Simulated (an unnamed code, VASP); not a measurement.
# Cross-check of SiC ((8,0) SiC nanotube) between VASP and the unnamed code

Wanted: the spread between two codes on one cell, functional and k mesh. Of the first pair: The structure shown is the start of the unnamed-code relaxation below; VASP solves that cell, so the two are compared at the walk's first step.

Calculated with the unnamed code; plane waves, with VASP 6.6.1 beside it; PBE.

### Step 1. Starting point

The cell holds 32 atoms: 16 Si and 16 C. Its edges and angles: a = 14.695 Å, b = 14.695 Å, c = 5.370 Å, α = 90.0°, β = 90.0°, γ = 90.0°. Vacuum lies along a and b. The structure's axis is c.

### Step 2. The unnamed code: relaxation, PBE

The unnamed code runs on its default PAW (the set named soft_2) files.

The two programs are compared at the cell with which this relaxation starts, whose forces are those of its first step.

File input.yaml:

```yaml
crystal:
  lattice:
    - [14.695, 0.0, 0.0]
    - [0.0, 14.695, 0.0]
    - [0.0, 0.0, 5.37]
  atoms:
    - { symbol: Si, position: [0.231371215, 0.500001013, 0.0] }
    - { symbol: Si, position: [0.310051061, 0.689950966, 0.0] }
    - { symbol: Si, position: [0.310051061, 0.310051061, 0.0] }
    - { symbol: Si, position: [0.500001013, 0.768630812, 0.0] }
    - { symbol: Si, position: [0.500001013, 0.231371215, 0.0] }
    - { symbol: Si, position: [0.689950966, 0.689950966, 0.0] }
    - { symbol: Si, position: [0.768630812, 0.500001013, 0.0] }
    - { symbol: C, position: [0.231371215, 0.500001013, 0.333333333] }
    - { symbol: C, position: [0.310051061, 0.689950966, 0.333333333] }
    - { symbol: C, position: [0.310051061, 0.310051061, 0.333333333] }
    - { symbol: C, position: [0.500001013, 0.768630812, 0.333333333] }
    - { symbol: C, position: [0.500001013, 0.231371215, 0.333333333] }
    - { symbol: C, position: [0.689950966, 0.689950966, 0.333333333] }
    - { symbol: C, position: [0.689950966, 0.310051061, 0.333333333] }
    - { symbol: C, position: [0.768630812, 0.500001013, 0.333333333] }
    - { symbol: Si, position: [0.251819441, 0.602801187, 0.5] }
    - { symbol: Si, position: [0.251819441, 0.39720084, 0.5] }
    - { symbol: Si, position: [0.39720084, 0.748182586, 0.5] }
    - { symbol: Si, position: [0.39720084, 0.251819441, 0.5] }
    - { symbol: Si, position: [0.602801187, 0.748182586, 0.5] }
    - { symbol: Si, position: [0.602801187, 0.251819441, 0.5] }
    - { symbol: Si, position: [0.748182586, 0.602801187, 0.5] }
    - { symbol: Si, position: [0.748182586, 0.39720084, 0.5] }
    - { symbol: C, position: [0.251819441, 0.602801187, 0.833333333] }
    - { symbol: C, position: [0.251819441, 0.39720084, 0.833333333] }
    - { symbol: C, position: [0.39720084, 0.748182586, 0.833333333] }
    - { symbol: C, position: [0.39720084, 0.251819441, 0.833333333] }
    - { symbol: C, position: [0.602801187, 0.748182586, 0.833333333] }
    - { symbol: C, position: [0.602801187, 0.251819441, 0.833333333] }
    - { symbol: C, position: [0.748182586, 0.602801187, 0.833333333] }
    - { symbol: C, position: [0.748182586, 0.39720084, 0.833333333] }
    - { symbol: Si, position: [0.689950966, 0.310051061, 0.0] }
kpoints:
  mp_grid: { grid: [1, 1, 15] }
scf:
  occupations: { method: fermi_dirac, width: 0.05 }
hamiltonian:
  xc: pbe
relax:
  cell: { fix: [a, b, alpha, beta, gamma] }
  max_steps: 45
  f_tol: 0.03
```

The run is started by

```console
$ dft run input.yaml --threads 4 --pin off --max-ram 16384MiB --backend cpu --events-out ev --progress --plain --runs-dir out
```

Numbers of over 12 decimals in the logs are rounded to 6 here.

Log:

```text
Engine: dft, aarch64-unknown-linux-gnu
Pseudopotentials: kind: paw
Pseudopotential: Si, paw, valence charge 4, recommended cutoff 420 eV (normal), Si.paw
Pseudopotential: C, paw, valence charge 4, recommended cutoff 420 eV (normal), C.paw
Functional definition: PBE
  parameter kappa = 0.804
  parameter beta = 0.066725
  exchange = pbe_x(kappa = kappa, mu = beta*pi^2/3)
  correlation = pbe_c(beta = beta)
Crystal: 32 atoms, lattice volume = 1159.614 Å³
Basis set: ecut = 420 eV, 22597 PW (Γ), exchange–correlation on 200×200×72 points (8 copies of the dense FFT grid, shifted against one another)
Bands: 96, of which v1, the nominal top of the filled ones, is band 64 counted from 1 (63 counted from 0)
Symmetry: 8 space group operations
Space group: P4mm (ITA 99), of the structure as read, at distance tolerance 1.1e-4 Å
k-points: 8 of 15 (time reversal used)
Non-local potential: Si, projectors of the file, l = 0: 2, l = 1: 2, l = 2: 2
Non-local potential: C, projectors of the file, l = 0: 2, l = 1: 2, l = 2: 1
PAW form: soft (Blöchl's): semilocal exchange-correlation on the pseudo side does not see the compensation charge
PAW one-centre angular grid: Si, 110 points (default); XC on 64 Gauss nodes
PAW one-centre angular grid: C, 110 points (default); XC on 64 Gauss nodes
Initial density: superposition of atomic densities (neutral atoms: chi_scale 0, normalization atom), corrected by the library's trained network
Initial wavefunctions: pseudopotential atomic-orbital guess
Functional: x = pbe(κ = 0.804, μ = 0.219515), c = pbe(β = 0.066725)
SCF iter   1: F=—  HF=-14174.768787 eV  |F-HF|=—  |Δ(HF+E_count)|=         —  Δρ=1.95e-3  dr2=3.31e-2  ethr=1.77e-3  ⟨swp⟩=11.6  Hψ=5032  notcnv=0  defer=64
preconditioner: auto → Resta (q_TF=auto, 1.890 Å⁻¹)  ε∞=2.6  [insulator: Δε(μ)=1.224 eV  Ē_g=9.857 eV  σ=0.050 eV  W_gap=1.00  n_scr=134 (ndim 8)  ℏωp=12.3 eV  f_vac=0.512  D(μ)=0.00/eV (n_scr^D=0)  ε∞_Penn≈2.6  vacuum switching on, ρ_ref=7.0e-3 e/Å³]
SCF iter   2: F=—  HF=-14174.790498 eV  |F-HF|=—  |Δ(HF+E_count)|=   2.17e-2  Δρ=1.03e-3  dr2=7.17e-3  ethr=2.58e-5  ⟨swp⟩=2.2  Hψ=1438  notcnv=0  defer=162
SCF iter   3: F=—  HF=-14174.801963 eV  |F-HF|=—  |Δ(HF+E_count)|=   1.15e-2  Δρ=2.73e-4  dr2=1.47e-3  ethr=5.60e-6  ⟨swp⟩=2.2  Hψ=1037  notcnv=0  defer=162
SCF iter   4: F=—  HF=-14174.802446 eV  |F-HF|=—  |Δ(HF+E_count)|=   4.83e-4  Δρ=5.94e-5  dr2=6.78e-5  ethr=1.15e-6  ⟨swp⟩=2.1  Hψ=933  notcnv=0  defer=162
SCF iter   5: F=—  HF=-14174.803373 eV  |F-HF|=—  |Δ(HF+E_count)|=   9.27e-4  Δρ=3.70e-5  dr2=2.03e-5  ethr=5.29e-8  ⟨swp⟩=2.0  Hψ=1089  notcnv=0  defer=162
SCF iter   6: F=—  HF=-14174.803371 eV  |F-HF|=—  |Δ(HF+E_count)|=   2.59e-6  Δρ=7.44e-6  dr2=8.68e-7  ethr=1.59e-8  ⟨swp⟩=2.0  Hψ=1064  notcnv=0  defer=162
SCF iter   7: F=—  HF=-14174.803371 eV  |F-HF|=—  |Δ(HF+E_count)|=   4.55e-7  Δρ=4.98e-6  dr2=4.58e-7  ethr=6.78e-10  ⟨swp⟩=2.0  Hψ=1089  notcnv=0  defer=162
SCF iter   8: F=-14174.803371 eV  HF=-14174.803371 eV  |F-HF|=3.60e-10  |Δ(HF+E_count)|=   7.77e-8  Δρ=1.13e-6  dr2=2.13e-8  ethr=7.81e-11  ⟨swp⟩=3.5  Hψ=2850  notcnv=0
SCF 1 converged in 8 iterations: F = -14174.803371 eV  dr2 = 2.13e-8
  greatest PAW one-centre occupation: 0.653 electrons in one spin orbital (limit 2), on the C atom at site 14 (counted from 0), in its partial waves of l = 0
relax step   1: F+E_penalty+E_count = -14174.80337126 eV  Δ(F+E_penalty+E_count) = +0.000e0 eV  max|allowed force component| = 6.761e-1 eV/Å  Δτ_max = 0.0000 Å  P = +0.627 GPa  Ω = 1159.614 Å³  fix = [a, b, alpha, beta, gamma]  reactions: a +1.009, b +1.009 GPa  (8 SCF iters, dr2 threshold 1.00e-7 eV, accepted)
[...]
relax step   3: F+E_penalty+E_count = -14175.34868324 eV  Δ(F+E_penalty+E_count) = -8.771e-3 eV  max|allowed force component| = 2.157e-2 eV/Å  Δτ_max = 0.0131 Å  P = -0.005 GPa  Ω = 1153.901 Å³  energy of the carried Pulay correction = +2.744e-3 eV  fix = [a, b, alpha, beta, gamma]  reactions: a +0.002, b +0.002 GPa  (6 SCF iters, dr2 threshold 3.44e-7 eV, accepted)
[...]
relax step   4: F+E_penalty+E_count = -14175.34589984 eV  Δ(F+E_penalty+E_count) = +2.783e-3 eV  max|allowed force component| = 2.168e-2 eV/Å  Δτ_max = 0.0000 Å  P = -0.009 GPa  Ω = 1153.901 Å³  fix = [a, b, alpha, beta, gamma]  reactions: a +0.001, b +0.001 GPa  stress off target by 2.69e-2 GPa on what of the cell is left free  SCF on the basis re-selected at this cell (its energy is not comparable with the rows above)  (5 SCF iters)
basis re-selected at this cell: Δ(F+E_penalty+E_count) = +2.783e-3 eV, ΔP = -0.003 GPa vs the last step (what re-selecting the basis moved, of the pressure what is left beyond the Pulay correction that the steps carried, after the strain that the cell walked since its last selection, with what the two solves' SCF thresholds leave and, on support functions, any second-order correction that the steps lacked; it is no m [...]
SCF converged after 5 iterations
Free energy (F): -14175.345900 eV
Harris-Foulkes:  -14175.345900 eV  (|F-HF|=1.09e-11)
Internal energy: -14175.345899 eV  (E = F + TS)
E sigma→0 (E₀):  -14175.345899 eV
Entropy (-TS):   -0.000001 eV (-0.000 meV/atom)
Fermi energy:    -0.142015 eV
--- Per-component energies (eV) ---
  E_band       = -835.777432
  E_kinetic    = 2102.758593
  E_local      = -15651.686477  (includes V_loc(G=0)·N_el)
  E_nonlocal   = 841.600154
  E_hartree    = 6859.581735
  E_xc         = -1654.558627
  E_vxc        = -1702.479017  (∫ρ·V_xc dr)
  E_paw        = -9791.697082  (= ΣΔE_a)
  E_vpaw       = -145.134205  (= ΣTr[D̂ρ^β])
  E_aug_tail   = 0.000231  (compensation charges beyond the density's cutoff)
  E_ewald      = 3118.655575
  E_smearing   = -0.000001  (= −TS)
  E_closure    = 0.000000  (closes the sum)
  Σ components = -14175.345900   (vs F -14175.345900, Δ=0.00e0)
--- Forces (eV/Å), atoms counted from 1 ---
  atom   1  Si     0.00051891     0.00000000     0.02093713
  atom   2  Si     0.00199133    -0.00199133     0.02165485
  atom   3  Si     0.00199133     0.00199133     0.02165485
  atom   4  Si     0.00000000    -0.00051891     0.02093713
  atom   5  Si     0.00000000     0.00051891     0.02093713
  atom   6  Si    -0.00199133    -0.00199133     0.02165485
  atom   7  Si    -0.00051891    -0.00000000     0.02093713
  atom   8  C     -0.00184396    -0.00000000    -0.02094903
  atom   9  C     -0.00181041     0.00181041    -0.02168067
  atom  10  C     -0.00181041    -0.00181041    -0.02168067
  atom  11  C     -0.00000000     0.00184396    -0.02094903
  atom  12  C     -0.00000000    -0.00184396    -0.02094903
  atom  13  C      0.00181041     0.00181041    -0.02168067
  atom  14  C      0.00181041    -0.00181041    -0.02168067
  atom  15  C      0.00184396     0.00000000    -0.02094903
  atom  16  Si     0.00150279    -0.00078280     0.02134788
  atom  17  Si     0.00150279     0.00078280     0.02134788
  atom  18  Si     0.00078280    -0.00150279     0.02134788
  atom  19  Si     0.00078280     0.00150279     0.02134788
  atom  20  Si    -0.00078280    -0.00150279     0.02134788
  atom  21  Si    -0.00078280     0.00150279     0.02134788
  atom  22  Si    -0.00150279    -0.00078280     0.02134788
  atom  23  Si    -0.00150279     0.00078280     0.02134788
  atom  24  C     -0.00202951     0.00078625    -0.02132675
  atom  25  C     -0.00202951    -0.00078625    -0.02132675
  atom  26  C     -0.00078625     0.00202951    -0.02132675
  atom  27  C     -0.00078625    -0.00202951    -0.02132675
  atom  28  C      0.00078625     0.00202951    -0.02132675
  atom  29  C      0.00078625    -0.00202951    -0.02132675
  atom  30  C      0.00202951     0.00078625    -0.02132675
  atom  31  C      0.00202951    -0.00078625    -0.02132675
  atom  32  Si    -0.00199133     0.00199133     0.02165485
  max |Σ_I F_I| component: 1.82e-5 eV/Å
--- Stress (GPa, compression-positive) ---
        0.000694      -0.000000      -0.000000
       -0.000000       0.000694      -0.000000
       -0.000000      -0.000000      -0.026902
  P = ⅓ Tr σ = -0.0085 GPa (-0.085 kbar)
--- Relaxed structure (3 steps of the walk, 3 accepted, 1 SCFs on fresh bases) ---
  F+E_penalty+E_count = -14175.34589984 eV   max|allowed force component| = 2.168e-2 eV/Å   (the final SCF, on the basis selected at the relaxed cell)
  cell:  # Å, volume = 1153.9011 Å³
    - [14.695, 0.0, 0]
    - [0.0, 14.695, 0.0]
    - [0, 0.0, 5.343544]
  atoms:
    - { symbol: Si, position: [0.232447, 0.5, -0.00035123] }
    - { symbol: Si, position: [0.310806, 0.689194, -0.000359529] }
    - { symbol: Si, position: [0.310806, 0.310806, -0.000359529] }
    - { symbol: Si, position: [0.5, 0.767553, -0.00035123] }
    - { symbol: Si, position: [0.5, 0.232447, -0.00035123] }
    - { symbol: Si, position: [0.689194, 0.689194, -0.000359529] }
    - { symbol: Si, position: [0.767553, 0.5, -0.00035123] }
    - { symbol: C, position: [0.225304, 0.5, 0.333683] }
    - { symbol: C, position: [0.305775, 0.694225, 0.333685] }
    - { symbol: C, position: [0.305775, 0.305775, 0.333685] }
    - { symbol: C, position: [0.5, 0.774696, 0.333683] }
    - { symbol: C, position: [0.5, 0.225304, 0.333683] }
    - { symbol: C, position: [0.694225, 0.694225, 0.333685] }
    - { symbol: C, position: [0.694225, 0.305775, 0.333685] }
    - { symbol: C, position: [0.774696, 0.5, 0.333683] }
    - { symbol: Si, position: [0.252806, 0.602388, 0.499651] }
    - { symbol: Si, position: [0.252806, 0.397612, 0.499651] }
    - { symbol: Si, position: [0.397612, 0.747194, 0.499651] }
    - { symbol: Si, position: [0.397612, 0.252806, 0.499651] }
    - { symbol: Si, position: [0.602388, 0.747194, 0.499651] }
    - { symbol: Si, position: [0.602388, 0.252806, 0.499651] }
    - { symbol: Si, position: [0.747194, 0.602388, 0.499651] }
    - { symbol: Si, position: [0.747194, 0.397612, 0.499651] }
    - { symbol: C, position: [0.246214, 0.605121, 0.833687] }
    - { symbol: C, position: [0.246214, 0.394879, 0.833687] }
    - { symbol: C, position: [0.394879, 0.753786, 0.833687] }
    - { symbol: C, position: [0.394879, 0.246214, 0.833687] }
    - { symbol: C, position: [0.605121, 0.753786, 0.833687] }
    - { symbol: C, position: [0.605121, 0.246214, 0.833687] }
    - { symbol: C, position: [0.753786, 0.605121, 0.833687] }
    - { symbol: C, position: [0.753786, 0.394879, 0.833687] }
    - { symbol: Si, position: [0.689194, 0.310806, -0.000359529] }
```

It took 93 s on 4 threads of Arm Neoverse V1, shared host; peak memory 2.4 GiB.

### Step 3. VASP: single point, PBE, start cell, pair 1

The same cell, functional, mesh and smearing now go to VASP, with its own data sets.

Lines of VASP's logs that name or quote its potential files are left out.

File INCAR:

```
SYSTEM = SiC
PREC = Accurate
ENCUT = 520
EDIFF = 1E-06
NELM = 120
ISMEAR = -1
SIGMA = 0.05
LREAL = Auto
ALGO = Normal
GGA = PE
NBANDS = 88
LORBIT = 11
LWAVE = .FALSE.
LCHARG = .FALSE.
ISIF = 2
LASPH = .TRUE.
GGA_COMPAT = .FALSE.
EFERMI = MIDGAP
KPAR = 4
```

File POSCAR:

```
SiC
1.0
   14.6950000000      0.0000000000      0.0000000000
    0.0000000000     14.6950000000      0.0000000000
    0.0000000000      0.0000000000      5.3700000000
Si C
16 16
Direct
    0.2313701939      0.5000000000      0.0000000000
    0.3100500170      0.6899499830      0.0000000000
    0.3100500170      0.3100500170      0.0000000000
    0.5000000000      0.7686298061      0.0000000000
    0.5000000000      0.2313701939      0.0000000000
    0.6899499830      0.6899499830      0.0000000000
    0.7686298061      0.5000000000      0.0000000000
    0.2518184416      0.6028002042      0.5000000000
    0.2518184416      0.3971997958      0.5000000000
    0.3971997958      0.7481815584      0.5000000000
    0.3971997958      0.2518184416      0.5000000000
    0.6028002042      0.7481815584      0.5000000000
    0.6028002042      0.2518184416      0.5000000000
    0.7481815584      0.6028002042      0.5000000000
    0.7481815584      0.3971997958      0.5000000000
    0.6899499830      0.3100500170      0.0000000000
    0.2313701939      0.5000000000      0.3333333333
    0.3100500170      0.6899499830      0.3333333333
    0.3100500170      0.3100500170      0.3333333333
    0.5000000000      0.7686298061      0.3333333333
    0.5000000000      0.2313701939      0.3333333333
    0.6899499830      0.6899499830      0.3333333333
    0.6899499830      0.3100500170      0.3333333333
    0.7686298061      0.5000000000      0.3333333333
    0.2518184416      0.6028002042      0.8333333333
    0.2518184416      0.3971997958      0.8333333333
    0.3971997958      0.7481815584      0.8333333333
    0.3971997958      0.2518184416      0.8333333333
    0.6028002042      0.7481815584      0.8333333333
    0.6028002042      0.2518184416      0.8333333333
    0.7481815584      0.6028002042      0.8333333333
    0.7481815584      0.3971997958      0.8333333333
```

File KPOINTS:

```
Automatic mesh
0
Gamma
1 1 15
0 0 0
```

Potentials, in the order of the species: Si and C (PBE family, release 64).

The run is started by

```console
$ mpirun -np 4 vasp_std
```

Log:

```text
[banner, memory and clock lines left out]
running    4 mpi-ranks, on    1 nodes
[...]
LDA part: xc-table for (Slater+PW92), standard interpolation
 POSCAR, INCAR and KPOINTS ok, starting setup
[...]
entering main loop
       N       E                     dE             d eps       ncg     rms          rms(c)
DAV:   1     0.815360523391E+03    0.81536E+03   -0.46627E+04  1416   0.112E+03
DAV:   2    -0.110212608554E+03   -0.92557E+03   -0.88555E+03  1984   0.233E+02
DAV:   3    -0.259149487722E+03   -0.14894E+03   -0.14696E+03  1744   0.904E+01
DAV:   4    -0.268097721000E+03   -0.89482E+01   -0.89197E+01  1904   0.258E+01
[...]
DAV:  18    -0.221210831940E+03   -0.12140E-03   -0.20040E-05  1360   0.784E-03    0.241E-03
DAV:  19    -0.221210841653E+03   -0.97129E-05   -0.31613E-06  1336   0.359E-03    0.184E-03
DAV:  20    -0.221210840922E+03    0.73113E-06   -0.47253E-07  1128   0.202E-03
   1 F= -.22121084E+03 E0= -.22121084E+03  d E =-.216407E-05
```

OUTCAR, selected parts (step 3):

```text
  Total        7.1160514      7.1160514     -1.2130439      0.0000000      0.0000000      0.0000000
  in kB        9.8318715      9.8318715     -1.6759985      0.0000000      0.0000000      0.0000000
  external PRESSURE =       5.9959148 kB  Pullay stress =       0.0000000 kB

 POSITION                                       TOTAL-FORCE (eV/Angst)
 -----------------------------------------------------------------------------------
      3.39998      7.34750      0.00000         0.447521     -0.000000      0.238092
      4.55618     10.13882      0.00000         0.318089     -0.318089      0.238589
      4.55618      4.55618      0.00000         0.318089      0.318089      0.238589
      7.34750     11.29502      0.00000         0.000000     -0.447521      0.238092
      7.34750      3.39998      0.00000         0.000000      0.447521      0.238092
     10.13882     10.13882      0.00000        -0.318089     -0.318089      0.238589
     11.29502      7.34750      0.00000        -0.447521     -0.000000      0.238092
      3.70047      8.85815      2.68500         0.416631     -0.169966      0.239569
      3.70047      5.83685      2.68500         0.416631      0.169966      0.239569
      5.83685     10.99453      2.68500         0.169966     -0.416631      0.239569
      5.83685      3.70047      2.68500         0.169966      0.416631      0.239569
      8.85815     10.99453      2.68500        -0.169966     -0.416631      0.239569
      8.85815      3.70047      2.68500        -0.169966      0.416631      0.239569
     10.99453      8.85815      2.68500        -0.416631     -0.169966      0.239569
[...]
-----------------------------------------------------------------------------------
    total drift:                                0.000000     -0.000000      0.065206

  FREE ENERGIE OF THE ION-ELECTRON SYSTEM (eV)
  ---------------------------------------------------
  free  energy   TOTEN  =      -221.2108409222 eV

  energy  without entropy=     -221.2108387582  energy(sigma->0) =     -221.21083984

[... 3 further parts left out ...]
[key lines of the parts left out:]
E-fermi :  -0.4466
```

### Step 4. Comparison

Known differences besides the potentials themselves: the cutoff is 420 eV in the unnamed code and 520 eV in VASP (PREC = Accurate, projectors in real space). Total energies have different zeros and are not compared.

Forces on 8 of the 32 atoms, those with the largest forces and the largest differences (eV/Å; atoms numbered as in POSCAR):

| atom | unnamed code x, y, z | VASP x, y, z |
| --- | --- | --- |
| C17 | -0.676, 0.000, -0.240 | -0.681, 0.000, -0.230 |
| C18 | -0.478, 0.478, -0.241 | -0.483, 0.483, -0.236 |
| C19 | -0.478, -0.478, -0.241 | -0.483, -0.483, -0.236 |
| C20 | 0.000, 0.676, -0.240 | 0.000, 0.681, -0.230 |
| C21 | 0.000, -0.676, -0.240 | 0.000, -0.681, -0.230 |
| C22 | 0.478, 0.478, -0.241 | 0.483, 0.483, -0.236 |
| C23 | 0.478, -0.478, -0.241 | 0.483, -0.483, -0.236 |
| C24 | 0.676, 0.000, -0.240 | 0.681, 0.000, -0.230 |

The forces differ by 4.2 meV/Å r.m.s., which is 1.2 % of the r.m.s. force of 0.360 eV/Å (both taken over all components).

(Continued in part 2 of 2.)

[Lines on the potential files, build, host, timing and source positions are cut from VASP's logs without a mark.]

[Logs are printed without paths, hosts, clocks, repeated set-up lines and the standing remarks that a program may print on its own settings, such as how far it seeks lower states.]

[Hosts, paths, dates, database ids (printed as entryN), source tags and the programs' standing remarks are cut or masked in the printed files.]

[VASP runs that did not converge can be left out without a line of their own.]
